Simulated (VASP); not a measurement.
OSZICAR of a VASP run on K:

**OSZICAR**
```
       N       E                     dE             d eps       ncg     rms          rms(c)
DAV:   1     0.204091186639E+03    0.20409E+03   -0.13259E+04   616   0.941E+02
DAV:   2     0.169352461272E+02   -0.18716E+03   -0.18594E+03   536   0.276E+02
DAV:   3    -0.338684822554E+01   -0.20322E+02   -0.20270E+02   690   0.617E+01
DAV:   4    -0.428882120095E+01   -0.90197E+00   -0.90124E+00   640   0.163E+01
DAV:   5    -0.433419527069E+01   -0.45374E-01   -0.45373E-01   744   0.278E+00    0.458E+00
DAV:   6    -0.411686480076E+01    0.21733E+00   -0.58837E-01   476   0.209E+00    0.231E+00
DAV:   7    -0.408944525475E+01    0.27420E-01   -0.23185E-01   530   0.123E+00    0.649E-01
DAV:   8    -0.408787910213E+01    0.15662E-02   -0.54379E-02   500   0.882E-01    0.174E-01
DAV:   9    -0.408736346344E+01    0.51564E-03   -0.52064E-03   548   0.286E-01    0.105E-01
DAV:  10    -0.408830349802E+01   -0.94003E-03   -0.15672E-03   494   0.237E-01    0.496E-02
DAV:  11    -0.408849258239E+01   -0.18908E-03   -0.22323E-04   542   0.993E-02    0.303E-02
DAV:  12    -0.408899414282E+01   -0.50156E-03   -0.53674E-04   384   0.511E-02    0.182E-02
DAV:  13    -0.408921369622E+01   -0.21955E-03   -0.14815E-04   334   0.269E-02    0.104E-02
DAV:  14    -0.408932947673E+01   -0.11578E-03   -0.19801E-04   304   0.265E-02    0.747E-03
DAV:  15    -0.408934072627E+01   -0.11250E-04   -0.10061E-05   370   0.110E-02    0.464E-03
DAV:  16    -0.408935506386E+01   -0.14338E-04   -0.13017E-05   304   0.102E-02    0.292E-03
DAV:  17    -0.408936364674E+01   -0.85829E-05   -0.53003E-06   304   0.629E-03
   1 F= -.40893636E+01 E0= -.40879812E+01  d E =-.408936E+01
       N       E                     dE             d eps       ncg     rms          rms(c)
DAV:   1    -0.408953611172E+01   -0.18105E-03   -0.28981E-02   452   0.104E+00    0.253E-02
DAV:   2    -0.408959355302E+01   -0.57441E-04   -0.59825E-04   482   0.189E-01    0.105E-02
DAV:   3    -0.408959733544E+01   -0.37824E-05   -0.36929E-05   552   0.268E-02    0.752E-03
DAV:   4    -0.408959872168E+01   -0.13862E-05   -0.15709E-06   286   0.774E-03
   2 F= -.40895987E+01 E0= -.40882351E+01  d E =-.235075E-03
       N       E                     dE             d eps       ncg     rms          rms(c)
DAV:   1    -0.408970550068E+01   -0.10817E-03   -0.26040E-01   440   0.313E+00    0.751E-02
DAV:   2    -0.409020030197E+01   -0.49480E-03   -0.53730E-03   452   0.569E-01    0.317E-02
DAV:   3    -0.409022296045E+01   -0.22658E-04   -0.35061E-04   684   0.800E-02    0.231E-02
DAV:   4    -0.409022308233E+01   -0.12189E-06   -0.23228E-06   268   0.141E-02
   3 F= -.40902231E+01 E0= -.40889085E+01  d E =-.859436E-03
       N       E                     dE             d eps       ncg     rms          rms(c)
DAV:   1    -0.408924500548E+01    0.97795E-03   -0.10398E+00   440   0.625E+00    0.150E-01
DAV:   2    -0.409120376494E+01   -0.19588E-02   -0.21358E-02   452   0.114E+00    0.632E-02
DAV:   3    -0.409129007536E+01   -0.86310E-04   -0.13698E-03   678   0.158E-01    0.457E-02
DAV:   4    -0.409128875295E+01    0.13224E-05   -0.94923E-06   292   0.282E-02
   4 F= -.40912888E+01 E0= -.40900726E+01  d E =-.192511E-02
       N       E                     dE             d eps       ncg     rms          rms(c)
DAV:   1    -0.408460371756E+01    0.66864E-02   -0.41612E+00   440   0.125E+01    0.301E-01
DAV:   2    -0.409242844794E+01   -0.78247E-02   -0.85366E-02   458   0.228E+00    0.126E-01
DAV:   3    -0.409277327160E+01   -0.34482E-03   -0.54185E-03   666   0.312E-01    0.908E-02
DAV:   4    -0.409276992978E+01    0.33418E-05   -0.42691E-05   500   0.575E-02
   5 F= -.40927699E+01 E0= -.40917494E+01  d E =-.340628E-02
```

Problem. Which electronic solver shows in the log?

Solution. It is blocked Davidson (ALGO = Normal, or the opening steps of other solvers). The INCAR had ALGO = Normal.

Problem. Can the final energy be trusted as converged?

Solution. Self-consistency was reached. It stopped with EDIFF = 1E-5, NELM = 100, NSW = 50 and EDIFFG = -0.03 after 5 ionic steps (PBEsol GGA, plane waves, VASP's PBE PAW potentials (set 64)).

The cell is a thin slab with vacuum, built from K (bcc): (100) face.
